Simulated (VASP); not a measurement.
# Sn2SeS (P4/mmm) in VASP: single point with r2SCAN

Aim: the single point of Sn2SeS with r2SCAN.

Everything below comes from runs of VASP 6.6.1. Logs are shortened: lines on timing, memory, paths and dates and some standing lists are left out, and cuts for length are marked.

## 1. The cell of the first run

It takes space group P4/mmm (No. 123, tetragonal). Conventional cell: a = 4.256 Å, b = 4.256 Å, c = 6.046 Å, α = 90.00°, β = 90.00°, γ = 90.00°. S (site symmetry 4/mmm) has 6 Sn at 3.01 to 3.02 Å within 4.0 Å. Within 4.0 Å of Sn (site symmetry 4/mmm) lie 4 Se at 3.01 Å and 2 S at 3.02 Å. Sn (site symmetry 4/mmm) has 4 S at 3.01 Å and 2 Se at 3.02 Å within 4.0 Å. Within 4.0 Å of Se (site symmetry 4/mmm) lie 6 Sn at 3.01 to 3.02 Å.

## 2. Single point, r2SCAN (27.38 Å³/atom)

POSCAR

```
Sn2SeS
1.0
    4.2562002324      0.0000000000      0.0000000000
    0.0000000000      4.2562002324      0.0000000000
    0.0000000000      0.0000000000      6.0464285627
S Sn Se
1 2 1
Direct
    0.0000000000      0.0000000000      0.0000000000
    0.0000000000      0.0000000000      0.5000000000
    0.5000000000      0.5000000000      0.0000000000
    0.5000000000      0.5000000000      0.5000000000
```

INCAR.step1

```
SYSTEM = Sn2SeS
PREC = Accurate ; ENCUT = 550
ISMEAR = -1 ; SIGMA = 0.02
LREAL = .FALSE. ; LASPH = .TRUE.
NELM = 120 ; NBANDS = 28
GGA = PE ; ALGO = Normal
EDIFF = 1E-5 ; LWAVE = .TRUE.
LCHARG = .FALSE. ; GGA_COMPAT = .FALSE.
```

INCAR.step2

```
SYSTEM = Sn2SeS
PREC = Accurate ; ENCUT = 550
EDIFF = 1E-6 ; ISMEAR = -1
SIGMA = 0.02 ; LREAL = .FALSE.
LASPH = .TRUE. ; NELM = 120
ALGO = Normal ; ISIF = 2
LWAVE = .FALSE. ; LCHARG = .FALSE.
METAGGA = R2SCAN ; LMIXTAU = .TRUE.
NBANDS = 28 ; ISTART = 1
GGA_COMPAT = .FALSE.
```

KPOINTS

```
regular mesh
0
G
  6 6 4
  0 0 0
```

Potentials or basis: VASP PAW PBE potentials, release 64 (S, Sn_d, Se).

Launch:

```console
$ cat potpaw_PBE.64/S/POTCAR potpaw_PBE.64/Sn_d/POTCAR potpaw_PBE.64/Se/POTCAR > POTCAR
$ cp INCAR.step1 INCAR
$ mpirun -np 1 vasp_std > vasp.out
$ cp INCAR.step2 INCAR
$ mpirun -np 1 vasp_std > vasp.out
```

OUTCAR:

```text
SYSTEM = Sn2SeS
   PREC = Accurate
   ENCUT = 550
   EDIFF = 1E-6
   ISMEAR = -1
   LREAL = .FALSE.
   LASPH = .TRUE.
   NELM = 120
   ISIF = 2
   METAGGA = R2SCAN
   ISTART = 1

 ion  position               nearest neighbor table
   1  0.000  0.000  0.000-   3 3.01   3 3.01   3 3.01   3 3.01   2 3.02   2 3.02
   2  0.000  0.000  0.500-   4 3.01   4 3.01   4 3.01   4 3.01   1 3.02   1 3.02
   3  0.500  0.500  0.000-   1 3.01   1 3.01   1 3.01   1 3.01   4 3.02   4 3.02
   4  0.500  0.500  0.500-   2 3.01   2 3.01   2 3.01   2 3.01   3 3.02   3 3.02

  LATTYP: Found a simple tetragonal cell.
 ALAT       =     4.2562002324
 C/A-ratio  =     1.4206165670

  Lattice vectors:

 A1 = (   4.2562002324,   0.0000000000,   0.0000000000)
 A2 = (   0.0000000000,   4.2562002324,   0.0000000000)
 A3 = (   0.0000000000,   0.0000000000,   6.0464285627)

Analysis of symmetry for initial positions (statically):
=====================================================================
 Subroutine PRICEL returns:
 Original cell was already a primitive cell.

 Routine SETGRP: Setting up the symmetry group for a
 simple tetragonal supercell.

 Subroutine GETGRP returns: Found 16 space group operations
 (whereof 16 operations were pure point group operations)
 out of a pool of 16 trial point group operations.

The static configuration has the point symmetry D_4h.

Analysis of symmetry for dynamics (positions and initial velocities):
=====================================================================
 Subroutine PRICEL returns:
 Original cell was already a primitive cell.

 Routine SETGRP: Setting up the symmetry group for a
 simple tetragonal supercell.

 Subroutine GETGRP returns: Found 16 space group operations
 (whereof 16 operations were pure point group operations)
 out of a pool of 16 trial point group operations.

The dynamic configuration has the point symmetry D_4h.

 Subroutine INISYM returns: Found 16 space group operations
 (whereof 16 operations are pure point group operations),
 and found     1 'primitive' translations

----------------------------------------------------------------------------------------

                                     Primitive cell

  volume of cell :     109.5325

  direct lattice vectors                    reciprocal lattice vectors
[... 82 lines left out ...]
   PREC   = accura    normal or accurate (medium, high low for compatibility)
   ISTART =      1    job   : 0-new  1-cont  2-samecut
   ICHARG =      0    charge: 1-file 2-atom 10-const
   ISPIN  =      1    spin polarized calculation?
   LNONCOLLINEAR =      F non collinear calculations
   LSORBIT =      F    spin-orbit coupling
   LASPH  =      T    aspherical Exc in radial PAW
   ENCUT  =  550.0 eV  40.42 Ry    6.36 a.u.   8.14  8.14 11.56*2*pi/ulx,y,z
   NELM   =    120;   NELMIN=  2; NELMDL=  0     # of ELM steps
   EDIFF  = 0.1E-05   stopping-criterion for ELM
   LREAL  =      F    real-space projection
   EDIFFG = 0.1E-04   stopping-criterion for IOM
   NSW    =      0    number of steps for IOM
   IBRION =     -1    ionic relax: 0-MD 1-quasi-New 2-CG
   NFREE  =      0    steps in history (QN), initial steepest desc. (CG)
   ISIF   =      2    stress and relaxation
   ISYM   =      2    0-nonsym 1-usesym 2-fastsym
   POTIM  = 0.5000    time-step for ionic-motion
   TEBEG  =    0.0;   TEEND  =   0.0 temperature during run
   PSTRESS=    0.0 pullay stress
   NELECT =      40.0000    total number of electrons
   NUPDOWN=      -1.0000    fix difference up-down
   EMIN   =  10.00;   EMAX   =-10.00  energy-range for DOS
   EFERMI =   0.00;   METHOD = LEGACY
   ISMEAR =    -1;   SIGMA  =   0.02  broadening in eV -4-tet -1-fermi 0-gaus
   EFERMI_NEDOS =   21; number of points for ismear=-14 and -15
   IALGO  =     38    algorithm
   IMIX   =      4    mixing-type and parameters
     AMIX     =   0.40;   BMIX     =  1.00
     AMIX_MAG =   1.60;   BMIX_MAG =  1.00
  volume/ion in A,a.u.               =      27.38       184.79
  Fermi-wavevector in a.u.,A,eV,Ry     =   1.170165  2.211291 18.630273  1.369286
  Thomas-Fermi vector in A             =   2.306628
   LORBIT       =      0    0 simple, 1 ext, 2 COOP (PROOUT), +10 PAW based schemes
   METAGGA = R2SCAN    functional components
   LHFCALC =     F    Hartree Fock is set to
   AEXX    =    0.0000 exact exchange contribution
   IVDW    =     0    specifies the selected vdW correction
   LEPSILON=     F    determine dielectric tensor
   LRPA    =     F    only Hartree local field effects (RPA)
 non-spin polarized calculation
  energy-cutoff  :      550.00
  volume of cell :      109.53
 maximum number of plane-waves:      3243
 NGX is ok and might be reduce to    36
   NGX = 17   NGY = 17   NGZ = 23

 number of electron      40.0000016 magnetization

 Free energy of the ion-electron system (eV)
  ---------------------------------------------------
  ext. energy  EPLUGINS =         0.00000000
  ---------------------------------------------------
  free energy    TOTEN  =       -73.29520054 eV

  energy without entropy =      -73.29485523  energy(sigma->0) =      -73.29502789

 E-fermi :   5.6897     XC(G=0): -10.0273

 val. band max:        5.6441649752   @ k =   0.5000   0.0000   0.5000
 cond. band min:       5.7352198388   @ k =   0.5000   0.0000   0.5000
 fundamental gap:      0.0910548637
 Fermi energy:         5.6896932748

 k-point     1 :       0.0000    0.0000    0.0000
  band No.  band energies     occupation
      1     -17.0858      2.00000
      2     -17.0671      2.00000
      3     -17.0609      2.00000
      4     -17.0609      2.00000
      5     -17.0532      2.00000
      6     -17.0441      2.00000
[... 733 lines left out ...]
     27      13.8540      0.00000
     28      14.0408      0.00000

 [... further k-points ...]
[... 5 lines left out ...]
  --------------------------------------------------------------------------------------
  -------------------------------------------------------------------------------------
  Total       -1.9924701     -1.9924701     -1.9368193      0.0000000     -0.0000000      0.0000000
  in kB      -29.1446845    -29.1446845    -28.3306579      0.0000000     -0.0000000      0.0000000
  external PRESSURE =     -28.8733423 kB  Pullay stress =       0.0000000 kB

 VOLUME and BASIS-vectors are now :
 -----------------------------------------------------------------------------
  energy-cutoff  :      550.00
  volume of cell :      109.53
      direct lattice vectors                 reciprocal lattice vectors
     4.256200232  0.000000000  0.000000000     0.234951352  0.000000000  0.000000000
     0.000000000  4.256200232  0.000000000     0.000000000  0.234951352  0.000000000
     0.000000000  0.000000000  6.046428563     0.000000000  0.000000000  0.165386887

 POSITION                                       TOTAL-FORCE (eV/Angst)
 -----------------------------------------------------------------------------------
      0.00000      0.00000      0.00000         0.000000      0.000000      0.000000
      0.00000      0.00000      3.02321         0.000000      0.000000      0.000000
      2.12810      2.12810      0.00000         0.000000      0.000000      0.000000
      2.12810      2.12810      3.02321         0.000000      0.000000      0.000000
 -----------------------------------------------------------------------------------
    total drift:                                0.000000      0.000000      0.000000

  FREE ENERGIE OF THE ION-ELECTRON SYSTEM (eV)
  ---------------------------------------------------
  free  energy   TOTEN  =       -73.2952005420 eV

  energy  without entropy=      -73.2948552334  energy(sigma->0) =      -73.29502789
```

OUTCAR.step1:

```text
SYSTEM = Sn2SeS
   PREC = Accurate
   ENCUT = 550
   ISMEAR = -1
   LREAL = .FALSE.
   LASPH = .TRUE.
[... 973 lines left out ...]
      0.00000      0.00000      3.02321         0.000000      0.000000      0.000000
      2.12810      2.12810      0.00000         0.000000      0.000000      0.000000
      2.12810      2.12810      3.02321         0.000000      0.000000      0.000000
 -----------------------------------------------------------------------------------
    total drift:                                0.000000      0.000000      0.000000

  FREE ENERGIE OF THE ION-ELECTRON SYSTEM (eV)
  ---------------------------------------------------
  free  energy   TOTEN  =       -16.9194131119 eV

  energy  without entropy=      -16.9193896092  energy(sigma->0) =      -16.91940136
```

OSZICAR.step1:

```text
N       E                     dE             d eps       ncg     rms          rms(c)
DAV:   1     0.360362890084E+03    0.36036E+03   -0.19913E+04  1716   0.186E+03
DAV:   2     0.332853529585E+02   -0.32708E+03   -0.31835E+03  1688   0.481E+02
DAV:   3    -0.150652837981E+02   -0.48351E+02   -0.47218E+02  2052   0.154E+02
DAV:   4    -0.174692361449E+02   -0.24040E+01   -0.23869E+01  1920   0.351E+01
DAV:   5    -0.175353498917E+02   -0.66114E-01   -0.66088E-01  2080   0.641E+00    0.550E+00
DAV:   6    -0.169051543782E+02    0.63020E+00   -0.16834E+00  2188   0.616E+00    0.361E+00
DAV:   7    -0.169158326494E+02   -0.10678E-01   -0.26834E-01  2000   0.205E+00    0.199E+00
DAV:   8    -0.169195946189E+02   -0.37620E-02   -0.28724E-02  1840   0.114E+00    0.196E-01
DAV:   9    -0.169190012843E+02    0.59333E-03   -0.60387E-03  2068   0.407E-01    0.103E-01
DAV:  10    -0.169193043092E+02   -0.30302E-03   -0.84501E-04  1800   0.144E-01    0.623E-02
DAV:  11    -0.169193986067E+02   -0.94297E-04   -0.93989E-05  1584   0.588E-02    0.193E-02
DAV:  12    -0.169194120462E+02   -0.13440E-04   -0.20562E-05  1600   0.305E-02    0.526E-03
DAV:  13    -0.169194131119E+02   -0.10656E-05   -0.27021E-06   988   0.145E-02
   1 F= -.16919413E+02 E0= -.16919401E+02  d E =-.235027E-04
```

Run time: 5.8 min. Hardware: 1 thread of Intel Xeon (Emerald Rapids), shared host; peak memory 0.31 GiB.

Results:

```
Free energy            : -73.2952 eV
Pressure               : -2.9 GPa
Band gap on the k mesh : 0.09 eV
```

Stress tensor (GPa, compression positive):
```
-2.91  0.00  0.00
 0.00 -2.91  0.00
 0.00  0.00 -2.83
```

Caveat: semilocal functionals underestimate gaps, and a narrow one can read as zero; the PAW data sets were made with another functional, which shifts forces and pressure a little; spin-orbit coupling is left out, which moves the levels of the heavy elements. A k mesh can miss the band edges.
